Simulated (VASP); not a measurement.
These are PBEsol GGA, VASP's PBE PAW potentials (set 64) (plane waves; VASP) values and carry that method's errors.

A VASP calculation is set up with these files.

INCAR:
```
SYSTEM  =  LiHg
PREC  =  Accurate; ENCUT  =  520; LREAL  =  F
LASPH  =  T; ICHARG  =  11
EDIFF  =  1E-7; NELM  =  100; ALGO  =  Normal
LMAXMIX  =  6
ISMEAR  =  0; SIGMA  =  0.05
GGA  =  PS
LWAVE  =  F; LCHARG  =  F; LORBIT  =  11
```

File POSCAR:
```
LiHg
1
    3.2528266832     0.0000000000     0.0000000000
    0.0000000000     3.2528266832     0.0000000000
    0.0000000000     0.0000000000     3.2528266832
Li Hg
1 1
Direct
  0.5000000000   0.5000000000   0.5000000000
  0.0000000000   0.0000000000   0.0000000000
```

File KPOINTS:
```
k-points along high-symmetry lines
15
Line-mode
Reciprocal
  0.000000   0.000000   0.000000 ! GAMMA
  0.000000   0.500000   0.000000 ! X

  0.000000   0.500000   0.000000 ! X
  0.500000   0.500000   0.000000 ! M

  0.500000   0.500000   0.000000 ! M
  0.000000   0.000000   0.000000 ! GAMMA

  0.000000   0.000000   0.000000 ! GAMMA
  0.500000   0.500000   0.500000 ! R

  0.500000   0.500000   0.500000 ! R
  0.000000   0.500000   0.000000 ! X

  0.500000   0.500000   0.500000 ! R
  0.500000   0.500000   0.000000 ! M
```

POTCAR, in this order: Li_sv Hg (PBE.64 set). Program: vasp_std. Read from the step before: CHGCAR.

The run wrote:

**OSZICAR**
```
       N       E                     dE             d eps       ncg     rms          rms(c)
DAV:   1     0.927800182616E+02    0.92780E+02   -0.76756E+03  2012   0.135E+03
DAV:   2     0.164385621335E+01   -0.91136E+02   -0.84414E+02  2061   0.311E+02
DAV:   3    -0.277968863415E+01   -0.44235E+01   -0.44061E+01  3758   0.596E+01
DAV:   4    -0.282985159039E+01   -0.50163E-01   -0.50129E-01  2232   0.542E+00
DAV:   5    -0.283061042456E+01   -0.75883E-03   -0.75877E-03  2771   0.489E-01
DAV:   6    -0.283061565414E+01   -0.52296E-05   -0.52293E-05  2304   0.472E-02
DAV:   7    -0.283061578427E+01   -0.13013E-06   -0.13030E-06  2575   0.551E-03
DAV:   8    -0.283061578771E+01   -0.34352E-08   -0.32356E-08  1529   0.857E-04
   1 F= -.28306158E+01 E0= -.28302539E+01  d E =-.723733E-03
```

File OUTCAR:
```
 val. band max:        2.9674700209   @ k =   0.0000   0.3214   0.0000

 cond. band min:       3.0079831034   @ k =   0.4286   0.5000   0.4286



 k-point     1 :       0.0000    0.0000    0.0000
  band No.  band energies     occupation
      1     -42.5418      2.00000
      2      -5.3913      2.00000
      3      -4.9906      2.00000
      4      -4.9906      2.00000
      5      -3.7100      2.00000
      6      -3.7100      2.00000
      7      -3.7100      2.00000
      8       8.3209      0.00000
      9       8.3209      0.00000
     10       8.3209      0.00000
     11      13.5044      0.00000

 k-point     2 :       0.0000    0.0357    0.0000
  band No.  band energies     occupation
      1     -42.5417      2.00000
      2      -5.3740      2.00000
      3      -4.9890      2.00000
      4      -4.9811      2.00000
      5      -3.7163      2.00000
      6      -3.7163      2.00000
      7      -3.7094      2.00000
      8       8.1702      0.00000
      9       8.3488      0.00000
     10       8.3488      0.00000
     11      13.5029      0.00000

 k-point     3 :       0.0000    0.0714    0.0000
  band No.  band energies     occupation
      1     -42.5416      2.00000
      2      -5.3259      2.00000
      3      -4.9841      2.00000
      4      -4.9490      2.00000
      5      -3.7348      2.00000
      6      -3.7348      2.00000
      7      -3.7078      2.00000
      8       7.7651      0.00000
      9       8.4321      0.00000
     10       8.4321      0.00000
     11      13.4970      0.00000

 k-point     4 :       0.0000    0.1071    0.0000
  band No.  band energies     occupation
      1     -42.5413      2.00000
      2      -5.2597      2.00000
      3      -4.9762      2.00000
      4      -4.8824      2.00000
      5      -3.7645      2.00000
      6      -3.7645      2.00000
      7      -3.7052      2.00000
      8       7.1964      0.00000
      9       8.5696      0.00000
     10       8.5696      0.00000
...
```

The density is held fixed in this step, so its total energy and stress have no physical meaning. Unless said otherwise, spin-orbit coupling is left out, though it shifts the bands of the heavy elements here.

The structure comes from a computed database's LiHg entry (Pm-3m); how it stands against other phases isn't given here. It was relaxed first. The electron count is odd and the run is not spin-polarised, which forces a metal.
